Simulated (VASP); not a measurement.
Given:

```xyz
3
Lattice="1.6723 -2.8965 0.0000 1.6723 2.8965 0.0000 0.0000 0.0000 5.6073" Properties=species:S:1:pos:R:3 pbc="T T T"
Ti     0.0000     0.0000     0.0000
S      1.6723     0.9655     1.4300
S      1.6723    -0.9655     4.1773
```

All values below come from PBEsol GGA, VASP's PBE PAW potentials (set 64) (plane waves; VASP 6.6.1). Numerical set-up: 480 eV cut-off, 16×16×8 Γ-centred mesh, first-order Methfessel-Paxton smearing of 0.10 eV, potentials Ti_sv S.

Without a dispersion term in the relaxation, distances and binding between the weakly bound layers, chains or molecules are unreliable, and so is what depends on them.

Each row applies one change to this cell, which was relaxed at other settings and keeps the small stress of the first row; at a fixed cut-off the stress holds a Pulay part, so it need not integrate to ΔE exactly. In the first row the ions were held at the given positions, while in the strained rows they were relaxed, so its stress, σzz above all, lies off the trend of the other rows. Stress is in GPa, positive when the cell is compressed.

| change | ΔE (meV/atom) | σxx | σyy | σzz | largest shear component, with its sign (GPa) |
|---|---|---|---|---|---|
| none | 0.0 | 0.20 | 0.20 | -0.17 | 0.00 |
| isotropic strain of +0.5 % with the ions relaxed | -0.1 | -0.56 | -0.56 | -0.10 | 0.00 |
| isotropic strain of -0.5 % with the ions relaxed | 1.2 | 1.28 | 1.28 | 0.41 | 0.00 |
| isotropic strain of +1.0 % with the ions relaxed | 0.9 | -1.41 | -1.41 | -0.28 | 0.00 |
| isotropic strain of -1.0 % with the ions relaxed | 3.7 | 2.26 | 2.26 | 0.76 | 0.00 |
| isotropic strain of +1.5 % with the ions relaxed | 3.1 | -2.20 | -2.20 | -0.41 | 0.00 |
| isotropic strain of -1.5 % with the ions relaxed | 7.4 | 3.27 | 3.27 | 1.16 | 0.00 |
| isotropic strain of +2.0 % with the ions relaxed | 6.2 | -2.94 | -2.94 | -0.52 | 0.00 |
| isotropic strain of -2.0 % with the ions relaxed | 12.5 | 4.35 | 4.35 | 1.64 | 0.00 |
| isotropic strain of +2.5 % with the ions relaxed | 10.2 | -3.63 | -3.63 | -0.61 | 0.00 |
| isotropic strain of -2.5 % with the ions relaxed | 19.1 | 5.52 | 5.52 | 2.21 | 0.00 |
| isotropic strain of +3.0 % with the ions relaxed | 15.1 | -4.29 | -4.29 | -0.70 | 0.00 |
| isotropic strain of -3.0 % with the ions relaxed | 27.2 | 6.75 | 6.75 | 2.88 | 0.00 |

Failed runs are left out, and for metals the shear rows, which the mesh's noise covers.

The compound is TiS2 in the 1T layered structure.
